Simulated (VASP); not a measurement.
Given:

```
PtS2
1.0
    1.78435    -3.09059     0.00000
    1.78435     3.09059     0.00000
    0.00000     0.00000     5.76594
Pt S
1 2
Cartesian
  0.00000   0.00000   0.00000
  1.78435   1.03020   1.23844
  1.78435  -1.03020   4.52751
```

These are MS2 meta-GGA, VASP's PBE PAW potentials (set 64) (plane waves; VASP 6.6.1) values and carry that method's errors. Settings: 520 eV cut-off, 7×7×4 Γ-centred mesh, Gaussian smearing of 0.050 eV, potentials Pt S.

The ions and cell shape at fixed volume are relaxed. Which structure does the run end with?

```
PtS2
1.0
    1.76502    -3.05711     0.00000
    1.76502     3.05711     0.00000
    0.00000     0.00000     5.89293
Pt S
1 2
Direct
  0.00000   0.00000   0.00000
  0.33333   0.66667   0.20845
  0.66667   0.33333   0.79155
```
Space group P-3m1 (164), at a tolerance of 0.03 Å.

How much energy does the relaxation gain?

The energy (σ→0) changes by -7.5 meV/atom, in 6 ionic steps.

The compound is PtS2 in the 1T layered structure. This cell is one point of a volume scan, at 1.03 of the reference volume. Symmetry was kept, so distortions that lower it aren't found.
